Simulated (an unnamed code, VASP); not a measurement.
# C214N in two plane-wave programs, part 2 of 2

One calculation is typed for both programs; each brings its own data sets. How far apart do they land? The cell is taken from a series of runs on this material, whose earlier steps may have relaxed, scaled, displaced or heated it; both programs get it as it stands.

VASP 6.6.1 and the unnamed code.

So far: The starting structure; the unnamed code: single point, PBE.

### Step 3. VASP: single point, PBE

Level of this step: PBE, spin-polarised from a ferromagnetic start; plane waves and PAW (C, N) (VASP).

The same cell, functional, mesh and smearing now go to VASP, with its own data sets.

Lines of VASP's logs that name or quote its potential files are left out.

Input file INCAR:

```
SYSTEM = C214N
PREC = Accurate
ENCUT = 520
EDIFF = 1E-06
NELM = 200
ISMEAR = -1
SIGMA = 0.01
LREAL = Auto
ALGO = Normal
GGA = PE
NELECT = 862
NBANDS = 581
ISPIN = 2
MAGMOM = 0 0 0 0 0 -0 -0 -0 0 0 0 0 0 -0 -0 0 0 0 0 0 0 -0 -0 -0 0 0 0 0 0 -0 0 -0 0 0 0 0 -0 -0 -0 -0 0 0 0 0.02 0 -0 -0 -0 0 0 0 0 0 -0 -0 -0 0 0 0.02 0 0 -0 -0 -0 0 0 0 0 -0 0 -0 -0 0 0 0 0 0 0 -0 -0 0 0 0 0 -0 -0 -0 -0 0 0 0 0.02 0 -0 -0 -0 0 0 0 0 -0 -0 -0 -0 0.24 0.24 0.24 -0.01 -0.01 -0.01 0.01 0 0 0.01 -0 -0 -0 -0 0 0 0.02 0 0 -0 -0 -0 0.01 0 0.01 0 -0 -0 -0 -0 0.02 0 0 0 0 0 -0 -0 0 0 0 0 0 -0 -0 -0 0 0.02 0 0 0 -0 -0 -0 0 0 0 0 -0 -0 0 -0 0 0.02 0 0 0 -0 -0 -0 0.01 0.01 0 0 -0 -0 -0 -0 0.02 0 0 0 0 -0 0 -0 0 0 0 0 -0 -0 -0 0 0.02 0 0 0 0 -0 -0 0 0 0 0 0 -0 -0 -0 -0 -0
LORBIT = 11
LWAVE = .FALSE.
LCHARG = .FALSE.
ISIF = 2
NUPDOWN = 2
LASPH = .TRUE.
GGA_COMPAT = .FALSE.
```

Input file POSCAR:

```
C214N
1.0
   10.7146870143      0.0000000000      0.0000000000
    0.0000000000     10.7146870143      0.0000000000
    0.0000000000      0.0000000000     10.7146870143
C N
214 1
Direct
    0.0001437495      0.9998650370      0.9999540392
    0.0000108261      0.1664669049      0.1665559071
[... 3 atom lines left out ...]
    0.0832509441      0.2497811503      0.2498701524
    0.2500598627      0.0829722316      0.2498701524
    0.2500598627      0.2497811503      0.0830612338
[... 3 atom lines left out ...]
    0.1664207671      0.1661420547      0.3329949432
[... 1 atom line left out ...]
    0.0843310039      0.2501610681      0.5826293409
    0.2504397806      0.0840522914      0.5826293409
    0.2512870631      0.2510083507      0.4142881746
[... 10 atom lines left out ...]
    0.1664207671      0.3329059410      0.1662310568
[... 2 atom lines left out ...]
    0.0843310039      0.5825403387      0.2502500703
    0.2512870631      0.4141991724      0.2510973528
    0.2504397806      0.5825403387      0.0841412936
[... 2 atom lines left out ...]
    0.1680538811      0.3342571842      0.4990462174
    0.1680538811      0.4989572153      0.3343461864
    0.0838293092      0.4165969055      0.4166859077
[... 1 atom line left out ...]
    0.2506494420      0.4182196458      0.5828447686
    0.2506494420      0.5827557665      0.4183086480
[... 33 atom lines left out ...]
    0.3331846535      0.1661420547      0.1662310568
[... 3 atom lines left out ...]
    0.4144778849      0.2510083507      0.2510973528
    0.5828190512      0.0840522914      0.2502500703
    0.5828190512      0.2501610681      0.0841412936
[... 1 atom line left out ...]
    0.3345358967      0.1677751687      0.4990462174
[... 1 atom line left out ...]
    0.4992359277      0.1677751687      0.3343461864
    0.4168756180      0.0835505968      0.4166859077
    0.4184983583      0.2503707296      0.5828447686
[... 1 atom line left out ...]
    0.5830344789      0.2503707296      0.4183086480
[... 9 atom lines left out ...]
    0.3345358967      0.4989572153      0.1678641708
    0.4992359277      0.3342571842      0.1678641708
[... 1 atom line left out ...]
    0.4168756180      0.4165969055      0.0836395989
    0.4184983583      0.5827557665      0.2504597317
    0.5830344789      0.4182196458      0.2504597317
[... 1 atom line left out ...]
    0.3244016698      0.5079174228      0.5080064249
    0.5081961352      0.3241229574      0.5080064249
    0.5081961352      0.5079174228      0.3242119595
    0.4157053802      0.5822976530      0.5823866551
    0.5825763654      0.4154266678      0.5823866551
    0.5825763654      0.5822976530      0.4155156699
    0.3340564815      0.3337777690      0.6658132178
[... 2 atom lines left out ...]
    0.4995853195      0.4993066070      0.6657662218
    0.4168307027      0.4165519903      0.7494507801
[... 11 atom lines left out ...]
    0.3340564815      0.6657242157      0.3338667712
[... 1 atom line left out ...]
    0.4995853195      0.6656772197      0.4993956092
[... 1 atom line left out ...]
    0.4168307027      0.7493617779      0.4166409924
[... 43 atom lines left out ...]
    0.6660029281      0.3337777690      0.3338667712
    0.6659559321      0.4993066070      0.4993956092
[... 38 atom lines left out ...]
    0.3286712731      0.3283925607      0.3284815628
```

Input file KPOINTS:

```
Automatic mesh
0
Gamma
1 1 1
0 0 0
```

The projector-augmented-wave data sets are C and N (PBE family, release 64).

The run is started by

```
> export OMP_NUM_THREADS=3
> mpirun -np 1 vasp_gam
```

What it wrote:

```text
[banner, memory and clock lines left out]
running    1 mpi-ranks, on    1 nodes
[...]
Offloading initialized ...    1 GPUs detected
[...]
LDA part: xc-table for (Slater+PW92), standard interpolation
 POSCAR, INCAR and KPOINTS ok, starting setup
[...]
entering main loop
       N       E                     dE             d eps       ncg     rms          rms(c)
DAV:   1     0.618319247037E+04    0.61832E+04   -0.52521E+05  2324   0.155E+03
DAV:   2    -0.140742693645E+04   -0.75906E+04   -0.71129E+04  3062   0.353E+02
DAV:   3    -0.199025048894E+04   -0.58282E+03   -0.57623E+03  2928   0.930E+01
DAV:   4    -0.200394697656E+04   -0.13696E+02   -0.13629E+02  2896   0.156E+01
DAV:   5    -0.200432445279E+04   -0.37748E+00   -0.37674E+00  2928   0.239E+00BRMIX: very serious problems
 the old and the new charge density differ
 old charge density:   861.00000 new  862.00000
    0.578E+01
DAV:   6    -0.195217330852E+04    0.52151E+02   -0.38740E+01  2776   0.781E+00    0.343E+01
DAV:   7    -0.193493201420E+04    0.17241E+02   -0.46823E+01  2664   0.860E+00    0.809E+00
DAV:   8    -0.193522693611E+04   -0.29492E+00   -0.21001E+00  2896   0.189E+00    0.429E+00
DAV:   9    -0.193521994092E+04    0.69952E-02   -0.24896E-01  2864   0.842E-01    0.961E-01
[...]
DAV:  14    -0.193522010226E+04   -0.96345E-04   -0.77839E-05  2864   0.154E-02    0.167E-02
DAV:  15    -0.193522011296E+04   -0.10703E-04   -0.16527E-05  2832   0.630E-03    0.706E-03
DAV:  16    -0.193522011318E+04   -0.21726E-06   -0.23263E-06  2096   0.246E-03
   1 F= -.19352201E+04 E0= -.19352201E+04  d E =-.289465E-13  mag=     2.0000
```

Parts of OUTCAR (step 3):

```text
 magnetization (x)
# of ion       s       p       d       tot
------------------------------------------
    1        0.000   0.000   0.000   0.000
    2        0.000  -0.000   0.000   0.000
    3        0.000  -0.000   0.000   0.000
    4        0.000  -0.000   0.000   0.000
    5       -0.000   0.000   0.000   0.000
    6       -0.000  -0.000   0.000  -0.000
[...]
213       -0.000  -0.000   0.000  -0.000
  214       -0.000  -0.000   0.000  -0.000
  215       -0.002   0.001   0.000  -0.001
--------------------------------------------------
tot          0.141   1.104   0.000   1.245
```

The cell is charged against a uniform background.

The run ends at a pressure of 2.89 GPa, with forces up to 1.3 eV/Å.

### Step 4. Comparison

Known differences besides the potentials themselves: VASP starts from the moments at which the unnamed code ended; the cutoff is 420 eV in the unnamed code and 520 eV in VASP (PREC = Accurate, projectors in real space); site moments are counted in spheres of each program's own size. Total energies have different zeros and are not compared.

Both answers:

| quantity | unnamed code | VASP | difference |
| --- | --- | --- | --- |
| total moment, fixed by the input (μB) | 2.00 | 2.00 | 0.00 |
| moment on C105 (μB) | 0.24 | 0.32 | -0.08 |
| moment on C106 (μB) | 0.24 | 0.32 | -0.08 |
| moment on C107 (μB) | 0.24 | 0.32 | -0.08 |

Forces on 7 of the 215 atoms, those with the largest forces and the largest differences (eV/Å; atoms numbered as in POSCAR):

| atom | unnamed code x, y, z | VASP x, y, z |
| --- | --- | --- |
| C16 | -0.026, -0.026, -0.404 | -0.027, -0.027, -0.385 |
| C31 | -0.026, -0.404, -0.026 | -0.027, -0.385, -0.027 |
| C78 | -0.404, -0.026, -0.026 | -0.385, -0.027, -0.027 |
| C105 | 1.234, -0.154, -0.154 | 1.247, -0.168, -0.168 |
| C106 | -0.154, 1.234, -0.154 | -0.168, 1.247, -0.168 |
| C107 | -0.154, -0.154, 1.234 | -0.168, -0.168, 1.247 |
| N215 | -0.393, -0.393, -0.393 | -0.395, -0.395, -0.395 |

The forces differ by 4.1 meV/Å r.m.s., which is 3.9 % of the r.m.s. force of 0.105 eV/Å (both taken over all components). The cell carries a charge of -1 e against a uniform background, so its pressure also hangs on how the neutralising background is counted, and in a defect's cell a gap may be the spacing between its levels.

### Step 5. What came out

- r.m.s. force difference (single point, PBE): 4.1 meV/Å

The r.m.s. force difference is 4.1 meV/Å (single point, PBE), within the 12 meV/Å picked in this series as the mark of a large difference. Such differences can come from data sets, numerical settings and the points named under the comparisons, not from the functional's error against experiment.

[Lines on the potential files, build, host, timing and source positions are cut from VASP's logs without a mark.]

[Logs are printed without paths, hosts, clocks, repeated set-up lines and the standing remarks that a program may print on its own settings, such as how far it seeks lower states.]

[Hosts, paths, dates, database ids (printed as entryN), source tags and the programs' standing remarks are cut or masked in the printed files.]

[VASP runs that did not converge can be left out without a line of their own.]
